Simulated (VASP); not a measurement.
Data:

```
Mg
1.0
    6.42059     0.00000     0.00000
    3.21030     5.56040     0.00000
    0.00000     0.00000    21.41077
Mg
16
Direct
  0.83333   0.33333   0.32088
  0.33333   0.33333   0.32088
  0.83333   0.83333   0.32088
  0.33333   0.83333   0.32088
  0.00000   0.00000   0.44029
  0.50000   0.00000   0.44029
  0.00000   0.50000   0.44029
  0.50000   0.50000   0.44029
  0.83333   0.33333   0.55971
  0.33333   0.33333   0.55971
  0.83333   0.83333   0.55971
  0.33333   0.83333   0.55971
  0.00000   0.00000   0.67912
  0.50000   0.00000   0.67912
  0.00000   0.50000   0.67912
  0.50000   0.50000   0.67912
```

The numbers are results of PBE GGA, VASP's PBE PAW potentials (set 64) (plane waves; VASP), not measurements. Run with PREC = Normal, EDIFF = 1E-5, 400 eV cut-off, 5×5×1 Γ-centred mesh, first-order Methfessel-Paxton smearing of 0.10 eV, potentials Mg.

### Question
The ions are relaxed. Give the cell that the relaxation ends in.

### Answer

```
Mg
1.0
    6.42059     0.00000     0.00000
    3.21030     5.56040     0.00000
    0.00000     0.00000    21.41077
Mg
16
Cartesian
  6.42059   1.85346   6.72220
  3.21029   1.85346   6.72220
  8.02574   4.63366   6.72220
  4.81544   4.63366   6.72220
  0.00000   0.00000   9.37263
  3.21030   0.00000   9.37263
  1.60515   2.78020   9.37263
  4.81545   2.78020   9.37263
  6.42059   1.85346  12.03814
  3.21029   1.85346  12.03814
  8.02574   4.63366  12.03814
  4.81544   4.63366  12.03814
  0.00000   0.00000  14.68857
  3.21030   0.00000  14.68857
  1.60515   2.78020  14.68857
  4.81545   2.78020  14.68857
```

### Question
How much energy does the relaxation gain?

### Answer
The energy (σ→0) changes by -5.2 meV/atom, in 5 ionic steps.

| step | E(σ→0) (eV) | max force (eV/Å) | pressure (GPa) | volume (Å³) |
|---|---|---|---|---|
| 1 | -21.6342 | 0.140 | -0.42 | 764.39 |
| 2 | -21.6428 | 0.130 | -0.44 | 764.39 |
| 3 | -21.6656 | 0.103 | -0.50 | 764.39 |
| 4 | -21.6974 | 0.054 | -0.63 | 764.39 |
| 5 | -21.7173 | 0.013 | -0.91 | 764.39 |

The cell is a thin slab with vacuum, built from Mg (hcp): (001) face.
